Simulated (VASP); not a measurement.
These are PBE GGA, VASP's PBE PAW potentials (set 64) (plane waves; VASP) values and carry that method's errors.

VASP input:

### KPOINTS
```
Automatic mesh
0
Gamma
1 1 1
0 0 0
```

INCAR:
```
SYSTEM = Ga32OP31
PREC = Normal
ENCUT = 400
EDIFF = 1E-5
NELM = 100
ALGO = Fast
LREAL = Auto
LASPH = .TRUE.
ISMEAR = 0
SIGMA = 0.05
GGA = PE
LMAXMIX = 4
LWAVE = .TRUE.
LCHARG = .FALSE.
NELMIN = 4
ISYM = 0
NELECT = 258.0
IBRION = 2
ISIF = 2
NSW = 60
EDIFFG = -0.03
```

**POSCAR**
```
Ga32OP31
1
   11.0671092084     0.0000000000     0.0000000000
    0.0000000000    11.0671092084     0.0000000000
   -0.0000000000    -0.0000000000    11.0671092084
Ga P O
32 31 1
Direct
  0.5000000000   0.0000000000   0.0000000000
  0.7500000000   0.2500000000   0.0000000000
  0.7500000000   0.0000000000   0.2500000000
  0.0000000000   0.0000000000   0.0000000000
  0.2500000000   0.2500000000   0.0000000000
  0.5000000000   0.5000000000   0.0000000000
  0.7500000000   0.7500000000   0.0000000000
  0.2500000000   0.0000000000   0.2500000000
  0.4954900000   0.2536190000   0.2486620000
  0.7495180000   0.5037470000   0.2513050000
  0.5000000000   0.0000000000   0.5000000000
  0.7502460000   0.2476600000   0.4956740000
  0.7500000000   0.0000000000   0.7500000000
  0.0000000000   0.5000000000   0.0000000000
  0.2500000000   0.7500000000   0.0000000000
  0.0000000000   0.2500000000   0.2500000000
  0.2500000000   0.5000000000   0.2500000000
  0.5000000000   0.7500000000   0.2500000000
  0.0000000000   0.0000000000   0.5000000000
  0.2500000000   0.2500000000   0.5000000000
  0.4961940000   0.5008030000   0.5020830000
  0.7500000000   0.7500000000   0.5000000000
  0.2500000000   0.0000000000   0.7500000000
  0.5000000000   0.2500000000   0.7500000000
  0.7500000000   0.5000000000   0.7500000000
  0.0000000000   0.7500000000   0.2500000000
  0.0000000000   0.5000000000   0.5000000000
  0.2500000000   0.7500000000   0.5000000000
  0.0000000000   0.2500000000   0.7500000000
  0.2500000000   0.5000000000   0.7500000000
  0.5000000000   0.7500000000   0.7500000000
  0.0000000000   0.7500000000   0.7500000000
  0.6250000000   0.1250000000   0.1250000000
  0.8750000000   0.3750000000   0.1250000000
  0.8750000000   0.1250000000   0.3750000000
  0.1250000000   0.1250000000   0.1250000000
  0.3750000000   0.3750000000   0.1250000000
  0.6250000000   0.6250000000   0.1250000000
  0.8750000000   0.8750000000   0.1250000000
  0.3750000000   0.1250000000   0.3750000000
  0.8750000000   0.6250000000   0.3750000000
  0.6250000000   0.1250000000   0.6250000000
  0.8750000000   0.3750000000   0.6250000000
  0.8750000000   0.1250000000   0.8750000000
  0.1250000000   0.6250000000   0.1250000000
  0.3750000000   0.8750000000   0.1250000000
  0.1250000000   0.3750000000   0.3750000000
  0.3750000000   0.6250000000   0.3750000000
  0.6250000000   0.8750000000   0.3750000000
  0.1250000000   0.1250000000   0.6250000000
  0.3750000000   0.3750000000   0.6250000000
  0.6250000000   0.6250000000   0.6250000000
  0.8750000000   0.8750000000   0.6250000000
  0.3750000000   0.1250000000   0.8750000000
  0.6250000000   0.3750000000   0.8750000000
  0.8750000000   0.6250000000   0.8750000000
  0.1250000000   0.8750000000   0.3750000000
  0.1250000000   0.6250000000   0.6250000000
  0.3750000000   0.8750000000   0.6250000000
  0.1250000000   0.3750000000   0.8750000000
  0.3750000000   0.6250000000   0.8750000000
  0.6250000000   0.8750000000   0.8750000000
  0.1250000000   0.8750000000   0.8750000000
  0.6289180000   0.3740870000   0.3747110000
```

POTCAR, in this order: Ga P O (PBE.64 set). Program: vasp_gam.

What VASP printed:

OUTCAR:
```
 ion  position               nearest neighbor table
   1  0.500  0.000  0.000-  33 2.40  46 2.40  54 2.40  62 2.40
   2  0.750  0.250  0.000-  33 2.40  34 2.40  44 2.40  55 2.40
   3  0.750  0.000  0.250-  33 2.40  35 2.40  39 2.40  49 2.40
   4  0.000  0.000  0.000-  36 2.40  39 2.40  44 2.40  63 2.40
   5  0.250  0.250  0.000-  36 2.40  37 2.40  54 2.40  60 2.40
   6  0.500  0.500  0.000-  37 2.40  38 2.40  55 2.40  61 2.40
   7  0.750  0.750  0.000-  38 2.40  39 2.40  56 2.40  62 2.40
   8  0.250  0.000  0.250-  36 2.40  40 2.40  46 2.40  57 2.40
   9  0.495  0.254  0.249-  37 2.34  40 2.40  64 2.43  33 2.44
  10  0.750  0.504  0.251-  41 2.37  38 2.38  64 2.39  34 2.43
  11  0.500  0.000  0.500-  40 2.40  42 2.40  49 2.40  59 2.40
  12  0.750  0.248  0.496-  35 2.35  64 2.36  42 2.41  43 2.44
  13  0.750  0.000  0.750-  42 2.40  44 2.40  53 2.40  62 2.40
  14  0.000  0.500  0.000-  34 2.40  45 2.40  56 2.40  60 2.40
  15  0.250  0.750  0.000-  45 2.40  46 2.40  61 2.40  63 2.40
  16  0.000  0.250  0.250-  34 2.40  35 2.40  36 2.40  47 2.40
  17  0.250  0.500  0.250-  37 2.40  45 2.40  47 2.40  48 2.40
  18  0.500  0.750  0.250-  38 2.40  46 2.40  48 2.40  49 2.40
  19  0.000  0.000  0.500-  35 2.40  50 2.40  53 2.40  57 2.40
  20  0.250  0.250  0.500-  40 2.40  47 2.40  50 2.40  51 2.40
  21  0.496  0.501  0.502-  51 2.36  48 2.38  52 2.40  64 2.47
  22  0.750  0.750  0.500-  41 2.40  49 2.40  52 2.40  53 2.40
  23  0.250  0.000  0.750-  50 2.40  54 2.40  59 2.40  63 2.40
  24  0.500  0.250  0.750-  42 2.40  51 2.40  54 2.40  55 2.40
  25  0.750  0.500  0.750-  43 2.40  52 2.40  55 2.40  56 2.40
  26  0.000  0.750  0.250-  39 2.40  41 2.40  45 2.40  57 2.40
  27  0.000  0.500  0.500-  41 2.40  43 2.40  47 2.40  58 2.40
  28  0.250  0.750  0.500-  48 2.40  57 2.40  58 2.40  59 2.40
  29  0.000  0.250  0.750-  43 2.40  44 2.40  50 2.40  60 2.40
  30  0.250  0.500  0.750-  51 2.40  58 2.40  60 2.40  61 2.40
  31  0.500  0.750  0.750-  52 2.40  59 2.40  61 2.40  62 2.40
  32  0.000  0.750  0.750-  53 2.40  56 2.40  58 2.40  63 2.40
  33  0.625  0.125  0.125-   1 2.40   2 2.40   3 2.40   9 2.44
  34  0.875  0.375  0.125-   2 2.40  14 2.40  16 2.40  10 2.43
  35  0.875  0.125  0.375-  12 2.35   3 2.40  16 2.40  19 2.40
  36  0.125  0.125  0.125-   4 2.40   5 2.40   8 2.40  16 2.40
  37  0.375  0.375  0.125-   9 2.34   6 2.40   5 2.40  17 2.40
  38  0.625  0.625  0.125-  10 2.38   7 2.40   6 2.40  18 2.40
  39  0.875  0.875  0.125-   3 2.40   4 2.40   7 2.40  26 2.40
  40  0.375  0.125  0.375-   8 2.40  11 2.40  20 2.40   9 2.40
  41  0.875  0.625  0.375-  10 2.37  22 2.40  26 2.40  27 2.40
  42  0.625  0.125  0.625-  11 2.40  13 2.40  24 2.40  12 2.41
  43  0.875  0.375  0.625-  25 2.40  27 2.40  29 2.40  12 2.44
  44  0.875  0.125  0.875-   2 2.40   4 2.40  13 2.40  29 2.40
  45  0.125  0.625  0.125-  14 2.40  15 2.40  17 2.40  26 2.40
  46  0.375  0.875  0.125-   1 2.40   8 2.40  15 2.40  18 2.40
  47  0.125  0.375  0.375-  16 2.40  17 2.40  20 2.40  27 2.40
  48  0.375  0.625  0.375-  21 2.38  18 2.40  17 2.40  28 2.40
  49  0.625  0.875  0.375-   3 2.40  11 2.40  18 2.40  22 2.40
  50  0.125  0.125  0.625-  19 2.40  20 2.40  23 2.40  29 2.40
  51  0.375  0.375  0.625-  21 2.36  20 2.40  24 2.40  30 2.40
  52  0.625  0.625  0.625-  22 2.40  25 2.40  31 2.40  21 2.40
  53  0.875  0.875  0.625-  13 2.40  19 2.40  22 2.40  32 2.40
  54  0.375  0.125  0.875-   1 2.40   5 2.40  23 2.40  24 2.40
  55  0.625  0.375  0.875-   2 2.40   6 2.40  24 2.40  25 2.40
  56  0.875  0.625  0.875-   7 2.40  14 2.40  25 2.40  32 2.40
  57  0.125  0.875  0.375-   8 2.40  19 2.40  26 2.40  28 2.40
  58  0.125  0.625  0.625-  27 2.40  28 2.40  30 2.40  32 2.40
  59  0.375  0.875  0.625-  11 2.40  23 2.40  28 2.40  31 2.40
  60  0.125  0.375  0.875-   5 2.40  14 2.40  29 2.40  30 2.40
  61  0.375  0.625  0.875-   6 2.40  15 2.40  30 2.40  31 2.40
  62  0.625  0.875  0.875-   1 2.40   7 2.40  13 2.40  31 2.40
  63  0.125  0.875  0.875-   4 2.40  15 2.40  23 2.40  32 2.40
  64  0.629  0.374  0.375-  12 2.36  10 2.39   9 2.43  21 2.47
 Subroutine IBZKPT returns following result:
 Found      1 irreducible k-points:

 Following reciprocal coordinates:
            Coordinates               Weight
  0.000000  0.000000  0.000000      1.000000
   k-points           NKPTS =      1   k-points in BZ     NKDIM =      1   number of bands    NBANDS=    162
   number of dos      NEDOS =    301   number of ions     NIONS =     64
   total plane-waves  NPLWV = 157464
   dimension x,y,z NGX =    54 NGY =   54 NGZ =   54
...
```

File OSZICAR:
```
...
RMM:   2    -0.283754550112E+03   -0.39791E-01   -0.15227E+00   325   0.209E+00    0.120E+00
RMM:   3    -0.283744786651E+03    0.97635E-02   -0.24713E-01   343   0.829E-01    0.676E-01
RMM:   4    -0.283737334398E+03    0.74523E-02   -0.61782E-02   327   0.436E-01    0.271E-01
RMM:   5    -0.283736614074E+03    0.72032E-03   -0.23611E-02   336   0.220E-01    0.132E-01
RMM:   6    -0.283736614015E+03    0.59063E-07   -0.33727E-03   339   0.107E-01    0.678E-02
RMM:   7    -0.283736700146E+03   -0.86131E-04   -0.10009E-03   326   0.586E-02    0.274E-02
RMM:   8    -0.283736701931E+03   -0.17852E-05   -0.28008E-04   342   0.279E-02    0.162E-02
RMM:   9    -0.283736708613E+03   -0.66823E-05   -0.54486E-05   260   0.131E-02
   3 F= -.28373671E+03 E0= -.28373671E+03  d E =-.865430E+00
       N       E                     dE             d eps       ncg     rms          rms(c)
DAV:   1    -0.283746153131E+03   -0.94512E-02   -0.31866E-01   360   0.101E+00    0.314E-01
RMM:   2    -0.283747174650E+03   -0.10215E-02   -0.36914E-02   324   0.328E-01    0.208E-01
RMM:   3    -0.283746831234E+03    0.34342E-03   -0.60645E-03   339   0.130E-01    0.101E-01
RMM:   4    -0.283746675827E+03    0.15541E-03   -0.14747E-03   331   0.650E-02    0.422E-02
RMM:   5    -0.283746670344E+03    0.54828E-05   -0.56190E-04   332   0.339E-02    0.182E-02
RMM:   6    -0.283746672827E+03   -0.24831E-05   -0.76851E-05   288   0.164E-02
   4 F= -.28374667E+03 E0= -.28374667E+03  d E =-.875394E+00
       N       E                     dE             d eps       ncg     rms          rms(c)
DAV:   1    -0.283870625195E+03   -0.12395E+00   -0.60422E+00   324   0.444E+00    0.132E+00
RMM:   2    -0.283907196999E+03   -0.36572E-01   -0.48019E-01   324   0.143E+00    0.489E-01
RMM:   3    -0.283911080786E+03   -0.38838E-02   -0.80408E-02   334   0.600E-01    0.324E-01
RMM:   4    -0.283911059012E+03    0.21774E-04   -0.13597E-02   352   0.255E-01    0.271E-01
RMM:   5    -0.283910542955E+03    0.51606E-03   -0.87871E-03   324   0.158E-01    0.766E-02
RMM:   6    -0.283910414570E+03    0.12839E-03   -0.11285E-03   327   0.751E-02    0.477E-02
RMM:   7    -0.283910308508E+03    0.10606E-03   -0.79653E-04   329   0.437E-02    0.280E-02
RMM:   8    -0.283910313191E+03   -0.46830E-05   -0.13615E-04   315   0.237E-02    0.133E-02
RMM:   9    -0.283910311757E+03    0.14336E-05   -0.29558E-05   222   0.107E-02
   5 F= -.28391031E+03 E0= -.28391031E+03  d E =-.163639E+00
       N       E                     dE             d eps       ncg     rms          rms(c)
DAV:   1    -0.283922880853E+03   -0.12568E-01   -0.17274E+00   360   0.238E+00    0.693E-01
RMM:   2    -0.283933297170E+03   -0.10416E-01   -0.13710E-01   324   0.766E-01    0.264E-01
RMM:   3    -0.283934356586E+03   -0.10594E-02   -0.22602E-02   331   0.320E-01    0.167E-01
RMM:   4    -0.283934344515E+03    0.12071E-04   -0.38892E-03   352   0.137E-01    0.135E-01
RMM:   5    -0.283934211886E+03    0.13263E-03   -0.23054E-03   324   0.826E-02    0.393E-02
RMM:   6    -0.283934177932E+03    0.33955E-04   -0.31315E-04   327   0.398E-02    0.243E-02
RMM:   7    -0.283934153225E+03    0.24706E-04   -0.13384E-04   318   0.199E-02    0.129E-02
RMM:   8    -0.283934155185E+03   -0.19599E-05   -0.24306E-05   215   0.101E-02
   6 F= -.28393416E+03 E0= -.28393416E+03  d E =-.187482E+00
       N       E                     dE             d eps       ncg     rms          rms(c)
DAV:   1    -0.283971763903E+03   -0.37611E-01   -0.29181E+00   342   0.340E+00    0.885E-01
RMM:   2    -0.283986890995E+03   -0.15127E-01   -0.19005E-01   324   0.924E-01    0.231E-01
RMM:   3    -0.283989051338E+03   -0.21603E-02   -0.30941E-02   342   0.387E-01    0.187E-01
RMM:   4    -0.283988928054E+03    0.12328E-03   -0.37705E-03   330   0.151E-01    0.128E-01
RMM:   5    -0.283988876406E+03    0.51648E-04   -0.18994E-03   326   0.845E-02    0.349E-02
RMM:   6    -0.283988857519E+03    0.18887E-04   -0.30060E-04   336   0.388E-02    0.276E-02
RMM:   7    -0.283988860354E+03   -0.28347E-05   -0.26159E-04   323   0.242E-02    0.128E-02
RMM:   8    -0.283988855989E+03    0.43649E-05   -0.63459E-05   292   0.143E-02
   7 F= -.28398886E+03 E0= -.28398886E+03  d E =-.547008E-01
       N       E                     dE             d eps       ncg     rms          rms(c)
DAV:   1    -0.283991264874E+03   -0.24045E-02   -0.36581E-01   360   0.120E+00    0.312E-01
RMM:   2    -0.283993175434E+03   -0.19106E-02   -0.24091E-02   324   0.329E-01    0.829E-02
RMM:   3    -0.283993459896E+03   -0.28446E-03   -0.39832E-03   342   0.138E-01    0.661E-02
RMM:   4    -0.283993447981E+03    0.11915E-04   -0.49361E-04   332   0.541E-02    0.467E-02
RMM:   5    -0.283993441258E+03    0.67233E-05   -0.26261E-04   326   0.309E-02    0.133E-02
RMM:   6    -0.283993437781E+03    0.34768E-05   -0.39518E-05   242   0.141E-02
   8 F= -.28399344E+03 E0= -.28399344E+03  d E =-.592826E-01
       N       E                     dE             d eps       ncg     rms          rms(c)
DAV:   1    -0.283998992332E+03   -0.55511E-02   -0.67817E-01   332   0.165E+00    0.401E-01
RMM:   2    -0.284002617917E+03   -0.36256E-02   -0.41923E-02   324   0.430E-01    0.104E-01
RMM:   3    -0.284003101011E+03   -0.48309E-03   -0.63637E-03   344   0.177E-01    0.845E-02
RMM:   4    -0.284003054339E+03    0.46672E-04   -0.71656E-04   332   0.674E-02    0.552E-02
RMM:   5    -0.284003044029E+03    0.10310E-04   -0.47017E-04   325   0.387E-02    0.169E-02
RMM:   6    -0.284003036873E+03    0.71559E-05   -0.60924E-05   276   0.180E-02
   9 F= -.28400304E+03 E0= -.28400304E+03  d E =-.959909E-02
       N       E                     dE             d eps       ncg     rms          rms(c)
DAV:   1    -0.284003146862E+03   -0.10283E-03   -0.59542E-02   376   0.490E-01    0.120E-01
RMM:   2    -0.284003494143E+03   -0.34728E-03   -0.38883E-03   324   0.132E-01    0.314E-02
RMM:   3    -0.284003530161E+03   -0.36019E-04   -0.52413E-04   333   0.533E-02    0.264E-02
RMM:   4    -0.284003526672E+03    0.34897E-05   -0.71578E-05   303   0.213E-02
  10 F= -.28400353E+03 E0= -.28400353E+03  d E =-.100889E-01
       N       E                     dE             d eps       ncg     rms          rms(c)
DAV:   1    -0.284004482755E+03   -0.95259E-03   -0.20426E-01   332   0.891E-01    0.196E-01
RMM:   2    -0.284005429742E+03   -0.94699E-03   -0.11549E-02   324   0.219E-01    0.572E-02
RMM:   3    -0.284005525355E+03   -0.95614E-04   -0.17073E-03   343   0.907E-02    0.455E-02
RMM:   4    -0.284005521542E+03    0.38136E-05   -0.21742E-04   339   0.350E-02    0.353E-02
RMM:   5    -0.284005513529E+03    0.80127E-05   -0.16531E-04   325   0.222E-02    0.109E-02
RMM:   6    -0.284005511051E+03    0.24784E-05   -0.19795E-05   204   0.101E-02
  11 F= -.28400551E+03 E0= -.28400551E+03  d E =-.198438E-02
       N       E                     dE             d eps       ncg     rms          rms(c)
DAV:   1    -0.284005511300E+03    0.22287E-05   -0.10558E-02   384   0.204E-01    0.477E-02
RMM:   2    -0.284005563391E+03   -0.52091E-04   -0.66473E-04   324   0.518E-02    0.142E-02
RMM:   3    -0.284005570643E+03   -0.72519E-05   -0.11086E-04   336   0.221E-02    0.116E-02
RMM:   4    -0.284005570356E+03    0.28674E-06   -0.11961E-05   194   0.835E-03
  12 F= -.28400557E+03 E0= -.28400557E+03  d E =-.204368E-02
       N       E                     dE             d eps       ncg     rms          rms(c)
DAV:   1    -0.284005898616E+03   -0.32797E-03   -0.70875E-02   340   0.528E-01    0.121E-01
RMM:   2    -0.284006233156E+03   -0.33454E-03   -0.40287E-03   324   0.128E-01    0.335E-02
RMM:   3    -0.284006277082E+03   -0.43926E-04   -0.63379E-04   350   0.533E-02    0.276E-02
RMM:   4    -0.284006273392E+03    0.36905E-05   -0.65497E-05   283   0.197E-02
  13 F= -.28400627E+03 E0= -.28400627E+03  d E =-.703036E-03
```

### OUTCAR
```
------------------------ aborting loop because EDIFF is reached ----------------------------------------
  FORCE on cell =-STRESS in cart. coord.  units (eV):
  Direction    XX          YY          ZZ          XY          YZ          ZX
  --------------------------------------------------------------------------------------
  Total        5.9541333      5.9129806      5.9314786      0.0169941     -0.0049373     -0.0079499
  in kB        7.0376320      6.9889905      7.0108547      0.0200865     -0.0058358     -0.0093965
  external PRESSURE =       7.0124924 kB  Pullay stress =       0.0000000 kB
  volume of cell :     1355.51
      direct lattice vectors                 reciprocal lattice vectors
    11.067109208  0.000000000  0.000000000     0.090357832  0.000000000  0.000000000
     0.000000000 11.067109208  0.000000000     0.000000000  0.090357832  0.000000000
     0.000000000  0.000000000 11.067109208     0.000000000  0.000000000  0.090357832
  FREE ENERGIE OF THE ION-ELECTRON SYSTEM (eV)
  ---------------------------------------------------
  free  energy   TOTEN  =      -284.0062733916 eV

  energy  without entropy=     -284.0062733916  energy(sigma->0) =     -284.00627339

 reached required accuracy - stopping structural energy minimisation
```
(Selected blocks of OUTCAR.)

CONTCAR:
```
Ga32OP31
   1.00000000000000
    11.0671092083999998    0.0000000000000000    0.0000000000000000
     0.0000000000000000   11.0671092083999998    0.0000000000000000
     0.0000000000000000    0.0000000000000000   11.0671092083999998
  Ga              P               O
    32    31     1
Direct
     0.5011521534487278    0.0021676182352467    0.0020893663114900
     0.7498327689634400    0.2501437661702421    0.0016831305409934
     0.7497566728536015    0.0014526396347262    0.2497716704544113
     0.9996833796388112    0.0002653968923537    0.0001190878719559
     0.2517451004915124    0.2511557669088803    0.0014567242299376
     0.5001153971403044    0.5000944278975513    0.0015896221871256
     0.7488146691204537    0.7481650765277407    0.0014877641548054
     0.2516965084099928    0.0019532136396984    0.2510207884002904
     0.5130787430504711    0.2638675407633282    0.2633006657473554
     0.7367385608852052    0.4870733291778185    0.2635070874750888
     0.5001444464947304    0.0017569168679366    0.4997633922962172
     0.7366484960168437    0.2633084950084886    0.4864546492172753
     0.7489881148979450    0.0020137881770507    0.7482098525472032
     0.9977731277567505    0.4988751433861646    0.0020291936490284
     0.2504710134210855    0.7495853816103649    0.0003903707070955
     0.9985796845104289    0.2500397999679478    0.2497826478884946
     0.2510789409419588    0.5000723681199353    0.2500897578955759
     0.4999994340958795    0.7487198334509151    0.2501442852404782
     0.9978545792669763    0.0020191096089980    0.4988113599989046
     0.2511595360015129    0.2499753687087414    0.4999377750790894
     0.5132115447679575    0.4866958468210941    0.4867035792141563
     0.7497774228415330    0.7488070129498173    0.5000382761093021
     0.2504895264530271    0.0003113627075508    0.7494293643494988
     0.5001689050103026    0.2501534093532633    0.7485909617425092
     0.7497834903437497    0.4996950700349543    0.7484993632307129
     0.9980804768175661    0.7485608735049890    0.2510183365166588
     0.9983264980379204    0.4998382116621755    0.4999216370591122
     0.2517600898745237    0.7481889548091404    0.4988515620413222
     0.9980474087256542    0.2509628660464582    0.7482012374713076
     0.2517540033516731    0.4988437419752528    0.7482630852611647
     0.5011333828302660    0.7484091784887307    0.7481618364295245
     0.9995906733044861    0.7494751042356378    0.7495110366086312
     0.6238056157523761    0.1296172974968133    0.1295220358772217
     0.8705077919833881    0.3760846760470599    0.1294864852524235
     0.8706115300976662    0.1293007023162899    0.3756340945194802
     0.1254393099401496    0.1255426452407808    0.1252200804597274
     0.3791011795776675    0.3742989866698107    0.1292189679186418
     0.6259199903365387    0.6208213751597000    0.1293328311611781
     0.8743180556566775    0.8746695121303251    0.1252364845880423
     0.3792144610679993    0.1295168605711886    0.3740012755256112
     0.8707090710941652    0.6209845921021709    0.3742386400549051
     0.6259811522990013    0.1294140313955614    0.6206140432998984
     0.8705721357069911    0.3739728636158869    0.6206204276249612
     0.8743963546120116    0.1255962250206273    0.8747488156107051
     0.1243685473275929    0.6245811508247339    0.1255477857756481
     0.3755589747861262    0.8755148864051732    0.1256811005107646
     0.1248323985041215    0.3748927478012642    0.3749206842261171
     0.3792260231162030    0.6207173375604245    0.3759168168882371
     0.6249809742763415    0.8751246488409002    0.3749305908421788
     0.1244442159252509    0.1255198293329090    0.6244339237651946
     0.3792132050514863    0.3758171826970437    0.6207150900858239
     0.6239743982696595    0.6207397475134078    0.6206983290595498
     0.8743265150792610    0.8755283192639801    0.6244727305743830
     0.3756275824293356    0.1256126861270282    0.8753272480038518
     0.6249698440013061    0.3749742147567945    0.8750798371190892
     0.8742839131275220    0.6242999275161281    0.8752452629536822
     0.1249027678879738    0.8752222789432703    0.3750008804746470
     0.1254514337949834    0.6243613183003773    0.6243988933595194
     0.3756228013902934    0.8746196927580097    0.6242169438045359
     0.1246974800095097    0.3749923274338258    0.8749937866319261
     0.3756120872634882    0.6244857652896211    0.8744517167778006
     0.6250305049992128    0.8753403563162520    0.8750123240897795
     0.1250734597842256    0.8748879428314307    0.8748563576639277
     0.6251574750861815    0.3752172583780176    0.3748310475738344
```

At this cut-off the stress carries a Pulay error, which pulls relaxed volumes low. The cell is charged, with a uniform compensating background. The supercell is sampled at Γ alone, which is coarse: total energies, pressure and levels can be off, energies of defects by several tenths of an eV.

The cell is a supercell with a defect, built from GaP (zinc blende): O_P, charge -1. The run is not spin-polarised, so no state with unpaired spins was tried.
